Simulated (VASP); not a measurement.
VASP runs on GaSe (space group P6_3/mmc) share one base input (PBE GGA, plane waves, VASP's PBE PAW potentials (set 64)) and change the settings named in each case.

INCAR:
```
SYSTEM = GaSe
PREC = Accurate
ENCUT = 300
EDIFF = 1E-6
NELM = 100
ALGO = Normal
LREAL = .FALSE.
LASPH = .TRUE.
ISMEAR = 0
SIGMA = 0.01
GGA = PE
LMAXMIX = 4
LWAVE = .FALSE.
LCHARG = .FALSE.
ISIF = 2
```

KPOINTS:
```
Regular mesh
0
G
5 5 1
```

### POSCAR
```
GaSe
1
    3.8140680000     0.0000000000     0.0000000000
   -1.9070340000     3.3030800000     0.0000000000
    0.0000000000     0.0000000000    16.7073920000
Ga Se
4 4
Direct
  0.3333330000   0.6666670000   0.1761400000
  0.6666670000   0.3333330000   0.8238600000
  0.6666670000   0.3333330000   0.6761400000
  0.3333330000   0.6666670000   0.3238600000
  0.3333330000   0.6666670000   0.6061300000
  0.6666670000   0.3333330000   0.3938700000
  0.6666670000   0.3333330000   0.1061300000
  0.3333330000   0.6666670000   0.8938700000
```

POTCAR, in this order: Ga_d Se (PBE.64 set). Program: vasp_std.

Task: The input is changed, and against the base run the pressure decreases by 2.50 GPa. What was changed between the two runs?
A) KPOINTS 2×2×1 Γ-centred mesh
B) GGA_COMPAT = .FALSE., LNONCOLLINEAR = .TRUE., LSORBIT = .TRUE., MAGMOM = 0.0 0.0 0.0 0.0 0.0 0.0 0.0 0.0 0.0 0.0 0.0 0.0 0.0 0.0 0.0 0.0 0.0 0.0 0.0 0.0 0.0 0.0 0.0 0.0, program vasp_ncl
C) GGA = PS

Result: C, GGA = PS

At this cut-off the stress carries a Pulay error, which pulls relaxed volumes low.

The structure comes from a computed database's GaSe entry. The cell was not relaxed at this level.
